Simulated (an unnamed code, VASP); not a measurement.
## PtS2: VASP beside the unnamed code

Wanted: the spread between two codes on one cell, functional and k mesh. The cell is taken from a series of runs on this material, whose earlier steps may have relaxed, scaled, displaced or heated it; both programs get it as it stands.

Calculated with the unnamed code; plane waves, with VASP 6.6.1 beside it; PBE.

## (1) Starting point

The cell holds 3 atoms: 1 Pt and 2 S. Cell: a = 3.416 Å, b = 3.468 Å, c = 30.000 Å, α = 90.0°, β = 90.0°, γ = 119.5°. Vacuum lies along c.

As a file:

```cif
data_structure
_symmetry_space_group_name_H-M 'P 1'
_symmetry_Int_Tables_number 1
_cell_length_a 3.4155
_cell_length_b 3.4679
_cell_length_c 30.0000
_cell_angle_alpha 90.000
_cell_angle_beta 90.000
_cell_angle_gamma 119.501
_cell_volume 309.27
loop_
_atom_site_label
_atom_site_type_symbol
_atom_site_fract_x
_atom_site_fract_y
_atom_site_fract_z
_atom_site_occupancy
Pt1 Pt 0.34349 0.68698 0.33333 1
S2 S 0.66159 0.32318 0.38032 1
S3 S 0.66159 0.32318 0.28635 1
```

## (2) VASP: zone-centre phonons, PBE, pair 1

Second derivatives magnify differences that forces hide, and they need a tight electronic threshold.

Lines of VASP's logs that name or quote its potential files are left out.

The input, INCAR:

```
SYSTEM = PtS2
PREC = Accurate
ENCUT = 500
EDIFF = 1E-08
NELM = 120
ISMEAR = 1
SIGMA = 0.2
LREAL = .FALSE.
ALGO = Normal
GGA = PE
NBANDS = 17
LASPH = .TRUE.
LORBIT = 11
LWAVE = .FALSE.
LCHARG = .FALSE.
ISIF = 2
IBRION = 8
GGA_COMPAT = .FALSE.
NELMDL = -8
KPAR = 2
```

The input, POSCAR:

```
PtS2
1.0
    3.4155340935      0.0000000000      0.0000000000
   -1.7077670467      3.0183054005      0.0000000000
    0.0000000000      0.0000000000     30.0000000000
Pt S
1 2
Direct
    0.3434906627      0.6869813253      0.3333333333
    0.6615880020      0.3231760040      0.3803208009
    0.6615880020      0.3231760040      0.2863458657
```

The input, KPOINTS:

```
Automatic mesh
0
Gamma
15 15 1
0 0 0
```

PAW data sets: Pt and S (PBE family, release 64).

Run with:

```sh
$ mpirun -np 2 vasp_std
```

Numbers of over 12 decimals in the logs are rounded to 6 here.

The log of the run:

```text
[banner, memory and clock lines left out]
running    2 mpi-ranks, on    1 nodes
 distrk:  each k-point on    1 cores,    2 groups
 distr:  one band on    1 cores,    1 groups

 POSCAR found type information on POSCAR PtS
 POSCAR found :  2 types and       3 ions
 LDA part: xc-table for (Slater+PW92), standard interpolation
 POSCAR, INCAR and KPOINTS ok, starting setup
 FFT: planning ... GRIDC
 FFT: planning ... GRID_SOFT
 FFT: planning ... GRID
 WAVECAR not read
 entering main loop
       N       E                     dE             d eps       ncg     rms          rms(c)
DAV:   1     0.173207049659E+03    0.17321E+03   -0.69471E+03  2176   0.891E+02
DAV:   2     0.486116734944E+01   -0.16835E+03   -0.15930E+03  3577   0.165E+02
DAV:   3    -0.143321578706E+02   -0.19193E+02   -0.18954E+02  2752   0.699E+01
DAV:   4    -0.147283139183E+02   -0.39616E+00   -0.39134E+00  3063   0.117E+01
DAV:   5    -0.147370563419E+02   -0.87424E-02   -0.87341E-02  3059   0.167E+00
DAV:   6    -0.147373470655E+02   -0.29072E-03   -0.29072E-03  3281   0.289E-01
DAV:   7    -0.147373522709E+02   -0.52054E-05   -0.52054E-05  3124   0.307E-02
DAV:   8    -0.147373525059E+02   -0.23496E-06   -0.23508E-06  3333   0.539E-03    0.183E+01
DAV:   9    -0.140884983208E+02    0.64885E+00   -0.82657E+00  2975   0.235E+01    0.137E+01
DAV:  10    -0.138316518067E+02    0.25685E+00   -0.36102E+00  2696   0.186E+01    0.507E+00
DAV:  11    -0.136633959447E+02    0.16826E+00   -0.47984E-01  2605   0.588E+00    0.687E-01
DAV:  12    -0.136594996007E+02    0.38963E-02   -0.44703E-02  2834   0.156E+00    0.244E-01
DAV:  13    -0.136596792189E+02   -0.17962E-03   -0.22513E-03  2813   0.344E-01    0.176E-01
DAV:  14    -0.136597434426E+02   -0.64224E-04   -0.34253E-04  2700   0.168E-01    0.111E-01
[...]
DAV:  24    -0.136597148002E+02   -0.11230E-06   -0.11456E-08  2292   0.532E-04    0.545E-04
DAV:  25    -0.136597150323E+02   -0.23206E-06   -0.57579E-09  2154   0.273E-04    0.179E-04
DAV:  26    -0.136597150969E+02   -0.64654E-07   -0.14194E-09  2404   0.185E-04    0.146E-04
DAV:  27    -0.136597151520E+02   -0.55070E-07   -0.27654E-10  2256   0.883E-05    0.375E-05
DAV:  28    -0.136597151786E+02   -0.26647E-07   -0.49996E-10  2250   0.822E-05    0.658E-05
DAV:  29    -0.136597151954E+02   -0.16750E-07    0.16405E-10  2372   0.331E-05    0.143E-05
DAV:  30    -0.136597152072E+02   -0.11764E-07    0.16700E-10  2253   0.310E-05    0.310E-05
DAV:  31    -0.136597152120E+02   -0.47974E-08    0.21361E-10  2247   0.193E-05
   1 F= -.13659715E+02 E0= -.13660003E+02  d E =0.863370E-03
 Linear response reoptimize wavefunctions to high precision
DAV:   1    -0.136597152153E+02   -0.33006E-08    0.21829E-10  2269   0.132E-05
DAV:   2    -0.136597152153E+02   -0.81855E-11    0.23545E-10  1989   0.286E-06
 Linear response DOF=           6
 Linear response progress:
  Degree of freedom:   1/  6
       N       E                     dE             d eps       ncg     rms          rms(c)
RMM:   1    -0.255766657479E+00   -0.25577E+00   -0.28648E-01  6809   0.330E+00
RMM:   2    -0.249525835628E+00    0.62408E-02   -0.80400E-03  5992   0.521E-01    0.209E-01
RMM:   3    -0.249401325568E+00    0.12451E-03   -0.53938E-04  6005   0.137E-01    0.126E-01
RMM:   4    -0.250018669083E+00   -0.61734E-03   -0.74603E-04  6296   0.150E-01    0.290E-02
RMM:   5    -0.250002012310E+00    0.16657E-04   -0.50947E-05  6284   0.450E-02    0.884E-03
RMM:   6    -0.250009598905E+00   -0.75866E-05   -0.27187E-06  6577   0.105E-02    0.206E-03
RMM:   8    -0.249990856982E+00    0.99979E-05   -0.29565E-07  6809   0.184E-03    0.606E-04
RMM:   9    -0.249986326756E+00    0.45302E-05   -0.94261E-07  6650   0.951E-04    0.132E-04
RMM:  10    -0.249984905327E+00    0.14214E-05    0.50738E-08  6999   0.307E-04    0.299E-05
RMM:  11    -0.249985052521E+00   -0.14719E-06   -0.43494E-07  7190   0.125E-04    0.235E-05
RMM:  12    -0.249985290048E+00   -0.23753E-06   -0.10103E-07  6920   0.823E-05    0.430E-06
RMM:  13    -0.249985337235E+00   -0.47187E-07   -0.41195E-09  7267   0.587E-05    0.262E-06
RMM:  14    -0.249985357714E+00   -0.20479E-07   -0.16004E-09  7086   0.556E-05    0.925E-07
[...]
first order change of Fermi-energy  -0.51183E-02
 force on displaced ion       1 direction 1 :  -0.212  -0.087   0.000
 Linear response progress:
  Degree of freedom:   2/  6
       N       E                     dE             d eps       ncg     rms          rms(c)
RMM:   1    -0.255267019486E+00   -0.25527E+00   -0.28354E-01  3912   0.329E+00
RMM:   2    -0.248027343834E+00    0.72397E-02   -0.85715E-03  3415   0.532E-01    0.229E-01
RMM:   3    -0.248110290676E+00   -0.82947E-04   -0.49425E-04  3395   0.133E-01    0.139E-01
RMM:   4    -0.248629939377E+00   -0.51965E-03   -0.52082E-04  3728   0.132E-01    0.573E-02
RMM:   5    -0.248837604230E+00   -0.20766E-03   -0.10671E-04  3701   0.581E-02    0.174E-02
RMM:   6    -0.248791020517E+00    0.46584E-04   -0.17940E-05  3721   0.246E-02    0.456E-03
RMM:   7    -0.248784257456E+00    0.67631E-05   -0.10434E-06  3866   0.649E-03    0.127E-03
RMM:   8    -0.248775513576E+00    0.87439E-05   -0.22759E-07  3821   0.276E-03    0.572E-04
RMM:   9    -0.248769039486E+00    0.64741E-05   -0.25956E-08  3876   0.806E-04    0.216E-04
[...]
RMM:  13    -0.290299944930E+00   -0.16496E-07    0.42773E-08  4019   0.224E-04    0.365E-05
RMM:  14    -0.290299931170E+00    0.13760E-07    0.17569E-07  4091   0.212E-04    0.173E-05
RMM:  15    -0.290299894357E+00    0.36813E-07   -0.14871E-08  4070   0.124E-04    0.103E-05
RMM:  16    -0.290299875528E+00    0.18829E-07   -0.14511E-07  4132   0.101E-04    0.659E-06
RMM:  17    -0.290299885598E+00   -0.10070E-07    0.19808E-08  4201   0.103E-04    0.303E-06
RMM:  18    -0.290299880926E+00    0.46718E-08   -0.17209E-08  4150   0.675E-05    0.289E-06
 first order change of Fermi-energy  -0.87181E-04
 force on displaced ion       1 direction 3 :   0.000   0.001  -2.006
 Linear response progress:
  Degree of freedom:   4/  6
       N       E                     dE             d eps       ncg     rms          rms(c)
RMM:   1    -0.968718216448E-01   -0.96872E-01    0.35443E-03  9294   0.200E+00
RMM:   2    -0.952383019815E-01    0.16335E-02   -0.26196E-03  6266   0.314E-01    0.116E-01
RMM:   3    -0.953143788931E-01   -0.76077E-04   -0.10784E-04  6225   0.661E-02    0.634E-02
RMM:   4    -0.954979864882E-01   -0.18361E-03   -0.30672E-05  6631   0.339E-02    0.119E-02
RMM:   5    -0.955193689862E-01   -0.21382E-04   -0.21105E-06  6919   0.855E-03    0.481E-03
RMM:   6    -0.955134885934E-01    0.58804E-05   -0.58869E-07  6913   0.434E-03    0.349E-03
RMM:   7    -0.955094710321E-01    0.40176E-05   -0.62885E-07  6836   0.225E-03    0.102E-03
RMM:   8    -0.955115018603E-01   -0.20308E-05   -0.27127E-07  6970   0.806E-04    0.414E-04
RMM:   9    -0.955122376673E-01   -0.73581E-06   -0.12390E-07  6961   0.419E-04    0.125E-04
RMM:  10    -0.955121510674E-01    0.86600E-07    0.13735E-08  7148   0.149E-04    0.633E-05
RMM:  11    -0.955120290513E-01    0.12202E-06   -0.10456E-07  7004   0.127E-04    0.978E-06
RMM:  12    -0.955120557691E-01   -0.26718E-07   -0.13929E-07  7504   0.828E-05    0.667E-06
RMM:  13    -0.955120896344E-01   -0.33865E-07   -0.87037E-08  7089   0.793E-05    0.173E-06
RMM:  14    -0.955120877360E-01    0.18984E-08   -0.10005E-07  7259   0.740E-05    0.126E-06
RMM:  15    -0.955120857096E-01    0.20264E-08   -0.10545E-07  6675   0.730E-05    0.488E-07
RMM:  16    -0.955120860382E-01   -0.32857E-09   -0.11610E-07  6467   0.727E-05    0.250E-07
RMM:  17    -0.955120869700E-01   -0.93177E-09   -0.11584E-07  6443   0.727E-05    0.280E-07
RMM:  18    -0.955120869211E-01    0.48874E-10   -0.11834E-07  6755   0.728E-05    0.159E-07
RMM:  19    -0.955120869055E-01    0.15614E-10   -0.11739E-07  6566   0.726E-05    0.942E-08
 first order change of Fermi-energy   0.23593E-02
 force on displaced ion       2 direction 1 :  -0.925  -0.029  -0.007
 Linear response progress:
  Degree of freedom:   5/  6
       N       E                     dE             d eps       ncg     rms          rms(c)
RMM:   1    -0.974382412573E-01   -0.97438E-01    0.12129E-02  5250   0.203E+00
RMM:   2    -0.958040574831E-01    0.16342E-02   -0.27458E-03  3586   0.320E-01    0.142E-01
RMM:   3    -0.959381791089E-01   -0.13412E-03   -0.17529E-04  3811   0.783E-02    0.792E-02
RMM:   4    -0.962028415760E-01   -0.26466E-03   -0.22582E-04  3906   0.660E-02    0.700E-02
RMM:   5    -0.961472383023E-01    0.55603E-04   -0.11301E-04  3920   0.440E-02    0.141E-02
RMM:   6    -0.961521711696E-01   -0.49329E-05   -0.14141E-06  3873   0.141E-02    0.613E-03
RMM:   7    -0.961402109051E-01    0.11960E-04   -0.25767E-07  3890   0.607E-03    0.163E-03
RMM:   8    -0.961385440605E-01    0.16668E-05   -0.18822E-07  3947   0.134E-03    0.789E-04
RMM:   9    -0.961416795631E-01   -0.31355E-05   -0.14306E-07  3895   0.760E-04    0.193E-04
RMM:  10    -0.961415517276E-01    0.12784E-06   -0.56675E-08  4003   0.242E-04    0.108E-04
RMM:  11    -0.961412430560E-01    0.30867E-06   -0.18662E-07  3950   0.251E-04    0.530E-05
RMM:  12    -0.961414080626E-01   -0.16501E-06   -0.43416E-07  4085   0.126E-04    0.363E-05
RMM:  13    -0.961414453149E-01   -0.37252E-07    0.14462E-07  4032   0.222E-04    0.215E-05
RMM:  14    -0.961414434238E-01    0.18911E-08    0.29729E-07  4218   0.111E-04    0.113E-05
RMM:  15    -0.961413989536E-01    0.44470E-07   -0.49828E-08  4198   0.105E-04    0.566E-06
RMM:  16    -0.961413915267E-01    0.74270E-08    0.29286E-08  4292   0.892E-05    0.339E-06
 first order change of Fermi-energy   0.24557E+00
 force on displaced ion       2 direction 2 :  -0.000  -2.435  -0.827
 Linear response progress:
  Degree of freedom:   6/  6
       N       E                     dE             d eps       ncg     rms          rms(c)
RMM:   1    -0.146345078970E+00   -0.14635E+00    0.30863E-03  4976   0.198E+00
RMM:   2    -0.144515752589E+00    0.18293E-02   -0.25666E-03  3606   0.324E-01    0.314E-01
RMM:   3    -0.144712769425E+00   -0.19702E-03   -0.12581E-03  3897   0.155E-01    0.214E-01
RMM:   4    -0.144532948746E+00    0.17982E-03   -0.16728E-03  4002   0.166E-01    0.177E-01
RMM:   5    -0.144010947335E+00    0.52200E-03   -0.24101E-04  3888   0.717E-02    0.136E-02
RMM:   6    -0.144024875811E+00   -0.13928E-04   -0.15025E-05  3905   0.178E-02    0.770E-03
RMM:   7    -0.144023951405E+00    0.92441E-06   -0.34512E-06  3869   0.713E-03    0.395E-03
RMM:   8    -0.144023218038E+00    0.73337E-06   -0.86522E-07  3820   0.377E-03    0.111E-03
RMM:   9    -0.144021079376E+00    0.21387E-05    0.15714E-07  3925   0.108E-03    0.433E-04
RMM:  10    -0.144020627756E+00    0.45162E-06    0.86101E-08  3951   0.597E-04    0.174E-04
RMM:  11    -0.144020925166E+00   -0.29741E-06   -0.58972E-07  3918   0.363E-04    0.684E-05
RMM:  12    -0.144020981585E+00   -0.56419E-07   -0.74160E-07  3987   0.319E-04    0.560E-05
RMM:  13    -0.144021064121E+00   -0.82536E-07   -0.72213E-07  4090   0.259E-04    0.297E-05
RMM:  14    -0.144021200151E+00   -0.13603E-06   -0.46927E-07  4114   0.130E-04    0.163E-05
RMM:  15    -0.144021286612E+00   -0.86461E-07    0.29572E-08  4088   0.121E-04    0.922E-06
RMM:  16    -0.144021311211E+00   -0.24599E-07    0.81817E-08  4193   0.891E-05    0.628E-06
RMM:  17    -0.144021363958E+00   -0.52746E-07    0.82560E-08  4254   0.106E-04    0.289E-06
RMM:  18    -0.144021387503E+00   -0.23545E-07    0.10902E-07  4177   0.813E-05    0.173E-06
RMM:  19    -0.144021403240E+00   -0.15738E-07    0.11285E-07  4115   0.783E-05    0.126E-06
RMM:  20    -0.144021404798E+00   -0.15575E-08    0.99312E-08  4059   0.740E-05    0.576E-07
 first order change of Fermi-energy  -0.83478E+00
 force on displaced ion       2 direction 3 :  -0.000  -0.845  -6.164
 Linear response finished
```

OUTCAR, selected parts (step 2):

```text
ion  position               nearest neighbor table
   1  0.343  0.687  0.333-   3 2.38   2 2.38   3 2.47   2 2.47   3 2.47   2 2.47
   2  0.662  0.323  0.380-   1 2.38   1 2.47   1 2.47
   3  0.662  0.323  0.286-   1 2.38   1 2.47   1 2.47

  LATTYP: Found a base centered orthorhombic cell.
 ALAT       =     3.4155340935
 B/A-ratio  =     1.7673987832
 C/A-ratio  =     8.7833993685

 Subroutine GETGRP returns: Found  4 space group operations
 (whereof  2 operations were pure point group operations)

The static configuration has the point symmetry C_1h.
 The point group associated with its full space group is C_2v.

 Found     64 irreducible k-points:

   k-points           NKPTS =     64   k-points in BZ     NKDIM =     64   number of bands    NBANDS=     17

   dimension x,y,z NGX =    28 NGY =   28 NGZ =  224
   dimension x,y,z NGXF=    56 NGYF=   56 NGZF=  448

   ENCUT  =  500.0 eV  36.75 Ry    6.06 a.u.   6.23  6.32 54.70*2*pi/ulx,y,z

   NELECT =      22.0000    total number of electrons

 k-points in reciprocal lattice and weights: Automatic mesh
   0.00000000  0.00000000  0.00000000       0.004
   0.06666667  0.00000000  0.00000000       0.018
   0.13333333  0.00000000  0.00000000       0.018
   0.20000000  0.00000000  0.00000000       0.018
   0.26666667  0.00000000  0.00000000       0.018
   0.33333333  0.00000000  0.00000000       0.018
   0.40000000  0.00000000  0.00000000       0.018
   0.46666667  0.00000000  0.00000000       0.018
   0.00000000  0.06666667  0.00000000       0.009
[...]
0.00000000  0.46666667  0.00000000       0.009
   0.06666667  0.46666667  0.00000000       0.009

 average (electrostatic) potential at core
       1 -77.8690       2 -95.6128       3 -95.6128

  Total        0.2427922      0.6170797     -0.1463065      0.0000000      0.0000000      0.0000000
  in kB        1.2577729      3.1967509     -0.7579335      0.0000000      0.0000000      0.0000000
  external PRESSURE =       1.2321968 kB  Pullay stress =       0.0000000 kB

  energy-cutoff  :      500.00
  volume of cell :      309.27
      direct lattice vectors                 reciprocal lattice vectors
     3.415534093  0.000000000  0.000000000     0.292779979  0.165655868  0.000000000
    -1.707767047  3.018305401  0.000000000     0.000000000  0.331311735  0.000000000
     0.000000000  0.000000000 30.000000000     0.000000000  0.000000000  0.033333333

 POSITION                                       TOTAL-FORCE (eV/Angst)
 -----------------------------------------------------------------------------------
      0.00000      2.07352     10.00000         0.000000      0.006935      0.000000
      1.70777      0.97544     11.40962        -0.000000     -0.003468     -0.042241
      1.70777      0.97544      8.59038        -0.000000     -0.003468      0.042241
 -----------------------------------------------------------------------------------
    total drift:                               -0.000000     -0.000012      0.000045

 Eigenvectors and eigenvalues of the dynamical matrix
 ----------------------------------------------------

   1 f  =    9.290406 THz    58.373340 2PiTHz  309.894576 cm-1    38.422013 meV
             X         Y         Z           dx          dy          dz
      0.000000  2.073519 10.000000     0.000000    0.010462    0.000000
      1.707767  0.975444 11.409624    -0.000000   -0.012796   -0.706952
      1.707767  0.975444  8.590376    -0.000000   -0.012796    0.706952

   2 f  =    5.506084 THz    34.595744 2PiTHz  183.663182 cm-1    22.771322 meV
             X         Y         Z           dx          dy          dz
      0.000000  2.073519 10.000000    -0.000000   -0.000000    0.274342
      1.707767  0.975444 11.409624    -0.000000   -0.589667   -0.338617
      1.707767  0.975444  8.590376     0.000000    0.589667   -0.338617

   3 f  =    4.549962 THz    28.588257 2PiTHz  151.770407 cm-1    18.817124 meV
             X         Y         Z           dx          dy          dz
      0.000000  2.073519 10.000000    -0.000000   -0.496607   -0.000000
      1.707767  0.975444 11.409624     0.000000    0.613573   -0.014781
      1.707767  0.975444  8.590376     0.000000    0.613573    0.014781

   4 f  =    3.645710 THz    22.906674 2PiTHz  121.607812 cm-1    15.077440 meV
             X         Y         Z           dx          dy          dz
      0.000000  2.073519 10.000000     0.000000   -0.000000    0.000000
      1.707767  0.975444 11.409624     0.707107   -0.000000   -0.000000
      1.707767  0.975444  8.590376    -0.707107    0.000000   -0.000000

   5 f  =    1.170516 THz     7.354570 2PiTHz   39.044217 cm-1     4.840864 meV
             X         Y         Z           dx          dy          dz
      0.000000  2.073519 10.000000    -0.000000   -0.000000   -0.411077
      1.707767  0.975444 11.409624     0.000000   -0.390245    0.513047
      1.707767  0.975444  8.590376    -0.000000    0.390245    0.513047

   6 f  =    1.036189 THz     6.510565 2PiTHz   34.563529 cm-1     4.285329 meV
             X         Y         Z           dx          dy          dz
      0.000000  2.073519 10.000000     0.497574   -0.000000    0.000000
      1.707767  0.975444 11.409624    -0.613360    0.000000   -0.000000
      1.707767  0.975444  8.590376    -0.613360    0.000000    0.000000

   7 f/i=    0.000202 THz     0.001269 2PiTHz    0.006734 cm-1     0.000835 meV
             X         Y         Z           dx          dy          dz
      0.000000  2.073519 10.000000     0.867422    0.000000   -0.000000
      1.707767  0.975444 11.409624     0.351838    0.000000   -0.000000
      1.707767  0.975444  8.590376     0.351838    0.000000   -0.000000

   8 f/i=    0.003677 THz     0.023101 2PiTHz    0.122640 cm-1     0.015205 meV
             X         Y         Z           dx          dy          dz
      0.000000  2.073519 10.000000     0.000000   -0.867912   -0.000000
      1.707767  0.975444 11.409624     0.000000   -0.351232   -0.000064
      1.707767  0.975444  8.590376     0.000000   -0.351232    0.000064

   9 f/i=    0.005126 THz     0.032205 2PiTHz    0.170971 cm-1     0.021198 meV
             X         Y         Z           dx          dy          dz
      0.000000  2.073519 10.000000     0.000000   -0.000000    0.869340
      1.707767  0.975444 11.409624     0.000000    0.001553    0.349459
      1.707767  0.975444  8.590376     0.000000   -0.001553    0.349459

 ELASTIC MODULI CONTR FROM IONIC RELAXATION (kBar)
 Direction    XX          YY          ZZ          XY          YZ          ZX
 --------------------------------------------------------------------------------
 XX        -125.8034    -88.6997   -158.4347     -0.0000     -0.0000      0.0000
 YY         -88.6997   -261.1109   -193.5504     -0.0000     -0.0000      0.0000
 ZZ        -158.4347   -193.5504   -233.2627     -0.0000     -0.0000      0.0000
 XY          -0.0000     -0.0000     -0.0000   -141.5134      0.0000      0.0000
 YZ          -0.0000     -0.0000     -0.0000      0.0000    -56.6799     -0.0000
 ZX           0.0000      0.0000      0.0000     -0.0000     -0.0000    -32.6073
 --------------------------------------------------------------------------------
```

[end of part 1 of 2]

[Lines on the potential files, build, host, timing and source positions are cut from VASP's logs without a mark.]

[Logs are printed without paths, hosts, clocks, repeated set-up lines and the standing remarks that a program may print on its own settings, such as how far it seeks lower states.]

[Hosts, paths, dates, database ids (printed as entryN), source tags and the programs' standing remarks are cut or masked in the printed files.]

[VASP runs that did not converge can be left out without a line of their own.]
